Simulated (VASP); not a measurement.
OSZICAR of a VASP run on Ge$_{43}$H$_{16}$Si:

### OSZICAR
```
       N       E                     dE             d eps       ncg     rms          rms(c)
DAV:   1    -0.247318802020E+03   -0.24732E+03   -0.13710E-04  1836   0.120E-01    0.172E-02
DAV:   2    -0.247318710544E+03    0.91476E-04   -0.22702E-04  1820   0.172E-01    0.127E-02
DAV:   3    -0.247318671069E+03    0.39475E-04   -0.25945E-05  1492   0.623E-02    0.258E-03
DAV:   4    -0.247318672090E+03   -0.10217E-05   -0.12843E-05  1548   0.778E-03    0.218E-03
DAV:   5    -0.247318672130E+03   -0.39238E-07   -0.55085E-07  1028   0.169E-03
   1 F= -.24731867E+03 E0= -.24731867E+03  d E =-.262392E-10
```

### Question
Which electronic solver shows in the log?

### Answer
It is blocked Davidson (ALGO = Normal, or the opening steps of other solvers). The INCAR had ALGO = Normal.

### Question
Can the final energy be trusted as converged?

### Answer
The calculation finished and met its thresholds. It stopped with EDIFF = 1E-6, NELM = 100 (PBE GGA, plane waves, VASP's PBE PAW potentials (set 64)). This is a single-point run with the atoms held fixed, so the energy is converged for this geometry only; the largest force left is 0.06 eV/Å.

The cell is a thin slab with vacuum, built from Ge (diamond).
